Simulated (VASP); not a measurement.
A 71-atom supercell of ZnO (wurtzite) holds F on the O site with a neighbouring Zn vacancy in charge state +0. It is relaxed twice, with the total moment held at 1 and at 3 μB. Computed with PBE GGA, VASP's PBE PAW potentials (set 64) (plane waves; VASP). Run with PREC = Normal, LREAL = Auto, ISYM = 0, EDIFF = 1E-5, 400 eV cut-off, 1×1×1 Γ-centred mesh, Gaussian smearing of 0.050 eV, potentials Zn O F.

The supercell is sampled at Γ alone, which is coarse: total energies, pressure and levels can be off, energies of defects by several tenths of an eV.

Q: Which spin state lies lower, and by how much?

A: The state with 1 μB lies lower, by 0.77 eV. The state with 3 μB has an electron lifted into the bottom of the conduction band, so this splitting largely follows the band gap, which PBE makes far too small in ZnO.

The cell is a supercell with a defect, built from ZnO (wurtzite).
